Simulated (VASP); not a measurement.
All values below come from LDA (Ceperley-Alder, Perdew-Zunger), VASP's LDA PAW potentials (set 64) (plane waves; VASP).

VASP ran on this input.

POSCAR:
```
TaC
1
    0.0000000000     2.1911874611     2.1911874611
    2.1911874611     0.0000000000     2.1911874611
    2.1911874611     2.1911874611     0.0000000000
Ta C
1 1
Direct
  0.0000000000   0.0000000000   0.0000000000
  0.5000000000   0.5000000000   0.5000000000
```

**INCAR**
```
SYSTEM = TaC
PREC = Accurate
ENCUT = 620
EDIFF = 1E-6
NELM = 100
ALGO = Normal
LREAL = .FALSE.
LASPH = .TRUE.
ISMEAR = 1
SIGMA = 0.1
LMAXMIX = 6
LWAVE = .FALSE.
LCHARG = .FALSE.
IBRION = 2
ISIF = 3
NSW = 40
EDIFFG = -0.02
PSTRESS = 100
```

### KPOINTS
```
Automatic mesh
0
Gamma
14 14 14
0 0 0
```

POTCAR, in this order: Ta_pv C (LDA.64 set). Program: vasp_std.

Output of the run:

OSZICAR:
```
       N       E                     dE             d eps       ncg     rms          rms(c)
DAV:   1     0.875091221769E+02    0.87509E+02   -0.91506E+03  2288   0.154E+03
DAV:   2    -0.241435233117E+02   -0.11165E+03   -0.10726E+03  2611   0.348E+02
DAV:   3    -0.277108266754E+02   -0.35673E+01   -0.34592E+01  2960   0.544E+01
DAV:   4    -0.277623883726E+02   -0.51562E-01   -0.51177E-01  2627   0.614E+00
DAV:   5    -0.277633610756E+02   -0.97270E-03   -0.91419E-03  2946   0.639E-01    0.274E+01
DAV:   6    -0.243757797433E+02    0.33876E+01   -0.15827E+01  2496   0.322E+01    0.107E+01
DAV:   7    -0.243032380710E+02    0.72542E-01   -0.32915E-01  2521   0.528E+00    0.634E+00
DAV:   8    -0.242711261224E+02    0.32112E-01   -0.62557E-02  2465   0.217E+00    0.337E-01
DAV:   9    -0.242698380800E+02    0.12880E-02   -0.82997E-03  2602   0.587E-01    0.139E-01
DAV:  10    -0.242696774710E+02    0.16061E-03   -0.99337E-04  2614   0.333E-01    0.263E-02
DAV:  11    -0.242696654661E+02    0.12005E-04   -0.57652E-05  2628   0.761E-02    0.129E-02
DAV:  12    -0.242696655782E+02   -0.11203E-06   -0.19397E-06  2108   0.164E-02
   1 F= -.22956384E+02 E0= -.22956404E+02  d E =-.229564E+02
```

OUTCAR:
```
------------------------ aborting loop because EDIFF is reached ----------------------------------------
  FORCE on cell =-STRESS in cart. coord.  units (eV):
  Direction    XX          YY          ZZ          XY          YZ          ZX
  --------------------------------------------------------------------------------------
  Total        1.3048900      1.3048900      1.3048900      0.0000000      0.0000000      0.0000000
  in kB       99.3609857     99.3609857     99.3609857      0.0000000      0.0000000      0.0000000
  external PRESSURE =      -0.6390143 kB  Pullay stress =     100.0000000 kB
  volume of cell :       21.04
      direct lattice vectors                 reciprocal lattice vectors
     0.000000000  2.191187461  2.191187461    -0.228186775  0.228186775  0.228186775
     2.191187461  0.000000000  2.191187461     0.228186775 -0.228186775  0.228186775
     2.191187461  2.191187461  0.000000000     0.228186775  0.228186775 -0.228186775
  FREE ENERGIE OF THE ION-ELECTRON SYSTEM (eV)
  ---------------------------------------------------
  free  energy   TOTEN  =       -24.2696655782 eV

  energy  without entropy=      -24.2697269594  energy(sigma->0) =      -24.26968604
  enthalpy is  TOTEN    =       -22.9563835069 eV   P V=        1.3132820713

 reached required accuracy - stopping structural energy minimisation
```
(Selected blocks of OUTCAR.)

**OUTCAR**
```
 val. band max:        8.8741445952   @ k =   0.5000   0.2143   0.0000

 cond. band min:       8.9266878505   @ k =   0.1429   0.0714   0.0000


 Fermi energy:         8.9146039966

 k-point     1 :       0.0000    0.0000    0.0000
  band No.  band energies     occupation
      1     -25.8771      2.00000
      2     -25.8771      2.00000
      3     -25.8771      2.00000
      4      -6.1490      2.00000
      5       7.3633      2.00000
      6       7.3633      2.00000
      7       7.3633      2.00000
      8       8.3493      2.00000
      9       8.3493      2.00000
     10       8.3493      2.00000
     11       9.5075     -0.00000

 k-point     2 :       0.0714    0.0000    0.0000
  band No.  band energies     occupation
      1     -25.9239      2.00000
      2     -25.8817      2.00000
      3     -25.8817      2.00000
      4      -5.9919      2.00000
      5       6.6363      2.00000
      6       7.0279      2.00000
      7       7.0279      2.00000
      8       7.9037      2.00000
      9       7.9037      2.00000
     10       8.7848      2.06942
     11      10.5932     -0.00000

 k-point     3 :       0.1429    0.0000    0.0000
  band No.  band energies     occupation
      1     -26.0529      2.00000
      2     -25.8944      2.00000
      3     -25.8944      2.00000
      4      -5.5385      2.00000
      5       5.4160      2.00000
      6       5.9667      2.00000
      7       5.9667      2.00000
      8       8.1946      2.00000
      9       8.1946      2.00000
     10       9.2713     -0.00001
     11      12.2582      0.00000

 k-point     4 :       0.2143    0.0000    0.0000
  band No.  band energies     occupation
      1     -26.2342      2.00000
      2     -25.9126      2.00000
      3     -25.9126      2.00000
      4      -4.8374      2.00000
      5       4.1141      2.00000
      6       4.9595      2.00000
      7       4.9595      2.00000
      8       8.8402      1.94883
      9       8.8402      1.94883
...
```

Unless said otherwise, spin-orbit coupling is left out, though it shifts the bands of the heavy elements here.

The compound is TaC in the rock salt structure. It was relaxed first under an external pressure of 10 GPa. The electron count is odd and the run is not spin-polarised, which forces a metal.
